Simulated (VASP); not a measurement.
# K2BrF (R-3m) in VASP: single point with PBE

Aim: the single point of K2BrF with PBE.

All numbers are computed with VASP 6.6.1; they aren't measurements. Logs are shortened: lines on timing, memory, paths and dates and some standing lists are left out, and cuts for length are marked.

## Step 1: The cell of the first run

The structure is trigonal, space group R-3m (No. 166). Conventional cell: a = 4.245 Å, b = 4.245 Å, c = 21.411 Å, α = 90.00°, β = 90.00°, γ = 120.00°. K (site symmetry 3m) has 3 F at 2.85 Å and 3 Br at 3.24 Å and 3 K at 3.80 Å within 3.9 Å. Br (site symmetry -3m) has 6 K at 3.24 Å and 6 Br at 4.24 Å and 6 F at 4.33 Å within 4.4 Å. F (site symmetry -3m) has 6 K at 2.85 Å within 3.8 Å.

## Step 2: Single point, PBE

Contents of INCAR:

```
PREC = Accurate
ENCUT = 520
EDIFF = 1E-6
ISMEAR = 0
SIGMA = 0.01
LREAL = F
LASPH = T
NELM = 80
ALGO = Normal
ISIF = 2
LWAVE = F
LCHARG = F
GGA = PE
NBANDS = 24
```

Contents of KPOINTS:

```
Automatic mesh
0
Gamma
  8 8 8
```

Contents of POSCAR:

```
K2BrF
1.0
    4.2447251940      0.0000000000      0.0000000000
    2.1223625970      7.2412625670      0.0000000000
    2.1223625970     -0.6220493940      3.6230268460
K Br F
2 1 1
Direct
    0.5309915656      0.2035126516      0.7345042172
    0.4690084344      0.7964873484      0.2654957828
    0.0000000000      0.5000000000      0.5000000000
    0.0000000000      0.0000000000      0.0000000000
```

Potentials or basis: VASP PAW PBE potentials, release 64 (K_sv, Br, F).

Command:

```
> cat potpaw_PBE.64/K_sv/POTCAR potpaw_PBE.64/Br/POTCAR potpaw_PBE.64/F/POTCAR > POTCAR
> mpirun -np 1 vasp_std > vasp.out
```

OUTCAR:

```text
PREC = Accurate
   ENCUT = 520
   EDIFF = 1E-6
   ISMEAR = 0
   LREAL = F
   LASPH = T
   NELM = 80
   ISIF = 2
   GGA = PE

 ion  position               nearest neighbor table
   1  0.531  0.204  0.735-   4 2.85   4 2.85   4 2.85   3 3.24   3 3.24   3 3.24   2 3.80   2 3.80
                             2 3.80
   2  0.469  0.796  0.265-   4 2.85   4 2.85   4 2.85   3 3.24   3 3.24   3 3.24   1 3.80   1 3.80
                             1 3.80
   3  0.000  0.500  0.500-   1 3.24   2 3.24   1 3.24   2 3.24   1 3.24   2 3.24
   4  0.000  0.000  0.000-   1 2.85   2 2.85   1 2.85   2 2.85   1 2.85   2 2.85

  LATTYP: Found a trigonal (rhomboedric) cell.
 ALAT       =     7.5458801049
 COS(alpha) =     0.8417843786

  Lattice vectors:

 A1 = (  -2.1223625970,   7.2412625670,   0.0000000000)
 A2 = (  -0.0000000000,   6.6192131730,   3.6230268460)
 A3 = (   2.1223625970,   7.2412625670,   0.0000000000)

Analysis of symmetry for initial positions (statically):
=====================================================================
 Subroutine PRICEL returns:
 Original cell was already a primitive cell.

 Routine SETGRP: Setting up the symmetry group for a
 trigonal (rhombohedral) supercell.

 Subroutine GETGRP returns: Found 12 space group operations
 (whereof 12 operations were pure point group operations)
 out of a pool of 12 trial point group operations.

The static configuration has the point symmetry D_3d.

Analysis of symmetry for dynamics (positions and initial velocities):
=====================================================================
 Subroutine PRICEL returns:
 Original cell was already a primitive cell.

 Routine SETGRP: Setting up the symmetry group for a
 trigonal (rhombohedral) supercell.

 Subroutine GETGRP returns: Found 12 space group operations
 (whereof 12 operations were pure point group operations)
 out of a pool of 12 trial point group operations.

The dynamic configuration has the point symmetry D_3d.

 Subroutine INISYM returns: Found 12 space group operations
 (whereof 12 operations are pure point group operations),
 and found     1 'primitive' translations

----------------------------------------------------------------------------------------

                                     Primitive cell

  volume of cell :     111.3616

  direct lattice vectors                    reciprocal lattice vectors
     4.244725194  0.000000000  0.000000000     0.235586511 -0.069048732 -0.149861358
     2.122362597  7.241262567  0.000000000     0.000000000  0.138097464  0.023710408
[... 90 lines left out ...]
   LREAL  =      F    real-space projection
   EDIFFG = 0.1E-04   stopping-criterion for IOM
   NSW    =      0    number of steps for IOM
   IBRION =     -1    ionic relax: 0-MD 1-quasi-New 2-CG
   NFREE  =      0    steps in history (QN), initial steepest desc. (CG)
   ISIF   =      2    stress and relaxation
   ISYM   =      2    0-nonsym 1-usesym 2-fastsym
   POTIM  = 0.5000    time-step for ionic-motion
   TEBEG  =    0.0;   TEEND  =   0.0 temperature during run
   PSTRESS=    0.0 pullay stress
   NELECT =      32.0000    total number of electrons
   NUPDOWN=      -1.0000    fix difference up-down
   EMIN   =  10.00;   EMAX   =-10.00  energy-range for DOS
   EFERMI =   0.00;   METHOD = LEGACY
   ISMEAR =     0;   SIGMA  =   0.01  broadening in eV -4-tet -1-fermi 0-gaus
   EFERMI_NEDOS =   21; number of points for ismear=-14 and -15
   IALGO  =     38    algorithm
   IMIX   =      4    mixing-type and parameters
     AMIX     =   0.40;   BMIX     =  1.00
     AMIX_MAG =   1.60;   BMIX_MAG =  1.00
  volume/ion in A,a.u.               =      27.84       187.88
  Fermi-wavevector in a.u.,A,eV,Ry     =   1.080305  2.041480 15.878797  1.167059
  Thomas-Fermi vector in A             =   2.216292
   LORBIT       =      0    0 simple, 1 ext, 2 COOP (PROOUT), +10 PAW based schemes
   GGA     = PE    functional components
   LHFCALC =     F    Hartree Fock is set to
   AEXX    =    0.0000 exact exchange contribution
   IVDW    =     0    specifies the selected vdW correction
   LEPSILON=     F    determine dielectric tensor
   LRPA    =     F    only Hartree local field effects (RPA)
 non-spin polarized calculation
 Gauss-broadening in eV      SIGMA  =   0.01
  energy-cutoff  :      520.00
  volume of cell :      111.36
 maximum number of plane-waves:      3020
   NGX = 15   NGY = 29   NGZ = 15

 number of electron      32.0000008 magnetization

 Free energy of the ion-electron system (eV)
  ---------------------------------------------------
  ext. energy  EPLUGINS =         0.00000000
  ---------------------------------------------------
  free energy    TOTEN  =       -14.25840280 eV

  energy without entropy =      -14.25840280  energy(sigma->0) =      -14.25840280

 E-fermi :  -1.2536     XC(G=0):  -7.7074

 val. band max:       -1.3551452915   @ k =   0.0000   0.0000   0.0000
 cond. band min:       2.6777568619   @ k =   0.0000   0.0000   0.0000
 fundamental gap:      4.0329021534
 Fermi energy:        -1.2535687420

 k-point     1 :       0.0000    0.0000    0.0000
  band No.  band energies     occupation
      1     -29.4965      2.00000
      2     -29.4602      2.00000
      3     -21.3785      2.00000
      4     -14.1171      2.00000
      5     -12.9319      2.00000
      6     -12.9319      2.00000
[... 637 lines left out ...]
     23       7.6255      0.00000
     24       7.8834      0.00000

 [... further k-points ...]

------------------------ aborting loop because EDIFF is reached ----------------------------------------

  FORCE on cell =-STRESS in cart. coord.  units (eV):
  Direction    XX          YY          ZZ          XY          YZ          ZX
  --------------------------------------------------------------------------------------
  -------------------------------------------------------------------------------------
  Total        0.0005354      0.0087450      0.0007775      0.0000000      0.0014095      0.0000000
  in kB        0.0077036      0.1258155      0.0111854      0.0000000      0.0202790      0.0000000
  external PRESSURE =       0.0482348 kB  Pullay stress =       0.0000000 kB

 VOLUME and BASIS-vectors are now :
 -----------------------------------------------------------------------------
  energy-cutoff  :      520.00
  volume of cell :      111.36
      direct lattice vectors                 reciprocal lattice vectors
     4.244725194  0.000000000  0.000000000     0.235586511 -0.069048732 -0.149861358
     2.122362597  7.241262567  0.000000000     0.000000000  0.138097464  0.023710408
     2.122362597 -0.622049394  3.623026846     0.000000000  0.000000000  0.276012308

 POSITION                                       TOTAL-FORCE (eV/Angst)
 -----------------------------------------------------------------------------------
      4.24473      1.01679      2.66113         0.000000      0.001390      0.000239
      4.24473      5.60242      0.96190        -0.000000     -0.001390     -0.000239
      2.12236      3.30961      1.81151        -0.000000      0.000000      0.000000
      0.00000      0.00000      0.00000         0.000000     -0.000000      0.000000
 -----------------------------------------------------------------------------------
    total drift:                                0.000000     -0.000000     -0.000000

  FREE ENERGIE OF THE ION-ELECTRON SYSTEM (eV)
  ---------------------------------------------------
  free  energy   TOTEN  =       -14.2584028005 eV

  energy  without entropy=      -14.2584028005  energy(sigma->0) =      -14.25840280
```

OSZICAR:

```text
N       E                     dE             d eps       ncg     rms          rms(c)
DAV:   1     0.230203205368E+03    0.23020E+03   -0.14358E+04  3120   0.118E+03
DAV:   2     0.164085843699E+01   -0.22856E+03   -0.21541E+03  3792   0.324E+02
DAV:   3    -0.154666593824E+02   -0.17108E+02   -0.17021E+02  5176   0.762E+01
DAV:   4    -0.158338999250E+02   -0.36724E+00   -0.36672E+00  4416   0.105E+01
DAV:   5    -0.158434854252E+02   -0.95855E-02   -0.95852E-02  4632   0.127E+00    0.701E+00
DAV:   6    -0.143171060880E+02    0.15264E+01   -0.53156E+00  3672   0.103E+01    0.398E+00
DAV:   7    -0.142633818347E+02    0.53724E-01   -0.26451E-01  4664   0.252E+00    0.265E+00
DAV:   8    -0.142530987941E+02    0.10283E-01   -0.11282E-01  3784   0.229E+00    0.317E-01
DAV:   9    -0.142565430879E+02   -0.34443E-02   -0.15301E-02  4504   0.654E-01    0.165E-01
DAV:  10    -0.142576999688E+02   -0.11569E-02   -0.18796E-03  3872   0.279E-01    0.834E-02
DAV:  11    -0.142583955943E+02   -0.69563E-03   -0.89057E-04  3504   0.169E-01    0.198E-02
DAV:  12    -0.142584000712E+02   -0.44769E-05   -0.39420E-05  4240   0.357E-02    0.106E-02
DAV:  13    -0.142584027427E+02   -0.26714E-05   -0.66320E-06  3824   0.180E-02    0.329E-03
DAV:  14    -0.142584028005E+02   -0.57872E-07   -0.18215E-06  3584   0.799E-03
   1 F= -.14258403E+02 E0= -.14258403E+02  d E =-.353665E-49
```

stdout:

```text
POSCAR found type information on POSCAR K BrF
 POSCAR found :  3 types and       4 ions
 scaLAPACK will be used
 LDA part: xc-table for (Slater+PW92), standard interpolation
 POSCAR, INCAR and KPOINTS ok, starting setup
 FFT: planning ... GRIDC
 FFT: planning ... GRID_SOFT
 FFT: planning ... GRID
 WAVECAR not read
 entering main loop
```

Run time: 2 min. Hardware: 1 thread of Intel Xeon Platinum 8259CL at 2.50GHz (Skylake/Cascade Lake), shared host; peak memory 0.33 GiB.

What came out:

| Item | Value |
| --- | --- |
| Free energy | -14.2584 eV |
| Pressure | 0.0 GPa |
| Band gap on the k mesh | 4.03 eV |

Levels at points of the mesh, in eV from the valence-band top:
```
           k point  band 12  band 13  band 14  band 15  band 16  band 17  band 18  band 19  band 20  band 21
(0.00, 0.00, 0.00)    -1.68    -1.68    -0.82     0.00     0.00     4.03     6.82     7.26     8.02     8.02
(0.50, 0.00, 0.00)    -1.67    -1.62    -1.18    -0.77    -0.29     5.97     6.94     7.17     7.57     9.18
(0.00, 0.50, 0.00)    -1.67    -1.67    -1.14    -0.01    -0.01     5.34     5.61     6.59     8.64     8.64
(0.50, 0.50, 0.00)    -1.67    -1.59    -1.28    -0.80    -0.29     6.26     6.79     6.96     7.85     8.73
```

A k mesh can miss the band edges.
